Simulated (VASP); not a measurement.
OSZICAR of a VASP run on KLaS$_{2}$ (space group R-3m):

**OSZICAR**
```
       N       E                     dE             d eps       ncg     rms          rms(c)
DAV:   1     0.280092251946E+03    0.28009E+03   -0.10903E+04  1280   0.153E+03
DAV:   2    -0.117126421550E+02   -0.29180E+03   -0.28045E+03  1800   0.332E+02
DAV:   3    -0.653138417723E+02   -0.53601E+02   -0.52585E+02  1972   0.176E+02
DAV:   4    -0.689274161951E+02   -0.36136E+01   -0.35987E+01  2208   0.388E+01
DAV:   5    -0.692354778223E+02   -0.30806E+00   -0.30759E+00  1960   0.107E+01    0.699E+00
DAV:   6    -0.640978678039E+02    0.51376E+01   -0.37786E+00  1896   0.162E+01    0.491E+00
DAV:   7    -0.595586447358E+02    0.45392E+01   -0.18288E+00  1872   0.127E+01    0.314E+00
DAV:   8    -0.602747876888E+02   -0.71614E+00   -0.99317E-01  2032   0.830E+00    0.248E+00
DAV:   9    -0.604474932085E+02   -0.17271E+00   -0.46830E-01  1836   0.510E+00    0.892E-01
DAV:  10    -0.603752337257E+02    0.72259E-01   -0.48545E-01  1576   0.574E+00    0.392E-01
DAV:  11    -0.605692551334E+02   -0.19402E+00   -0.21839E-01  1604   0.467E+00    0.285E-01
DAV:  12    -0.605775508683E+02   -0.82957E-02   -0.12053E-02  2352   0.972E-01    0.204E-01
DAV:  13    -0.605831596113E+02   -0.56087E-02   -0.42308E-03  1896   0.542E-01    0.125E-01
DAV:  14    -0.605903858865E+02   -0.72263E-02   -0.67044E-03  1736   0.801E-01    0.596E-02
DAV:  15    -0.605902942480E+02    0.91638E-04   -0.16714E-03  1952   0.380E-01    0.345E-02
DAV:  16    -0.605904271835E+02   -0.13294E-03   -0.10670E-03  2056   0.339E-01    0.325E-02
DAV:  17    -0.605908327340E+02   -0.40555E-03   -0.19458E-04  1904   0.130E-01    0.163E-02
DAV:  18    -0.605908925663E+02   -0.59832E-04   -0.18460E-04  1912   0.899E-02    0.286E-02
DAV:  19    -0.605909631483E+02   -0.70582E-04   -0.72682E-05  1876   0.761E-02    0.307E-02
DAV:  20    -0.605910080605E+02   -0.44912E-04   -0.68047E-05  2136   0.712E-02    0.152E-02
DAV:  21    -0.605910124344E+02   -0.43739E-05   -0.16075E-05  2212   0.280E-02    0.284E-03
DAV:  22    -0.605910218331E+02   -0.93987E-05   -0.24590E-06  1248   0.166E-02    0.225E-03
DAV:  23    -0.605910214265E+02    0.40660E-06   -0.45436E-07  1024   0.982E-03
   1 F= -.60591021E+02 E0= -.60591021E+02  d E =-.605910E+02
```

**Question.** Which electronic solver shows in the log?

**Answer.** It is blocked Davidson (ALGO = Normal, or the opening steps of other solvers). The INCAR had ALGO = Normal.

**Question.** Can the final energy be trusted as converged?

**Answer.** The run converged. It stopped with EDIFF = 1E-6, NELM = 100, NSW = 60 and EDIFFG = -0.02 after 1 ionic step (r2SCAN meta-GGA, plane waves, VASP's PBE PAW potentials (set 64)).

The structure comes from a computed database's KLaS2 entry (R-3m); how it stands against other phases isn't given here. It was relaxed first. The start is the result of an earlier pass.
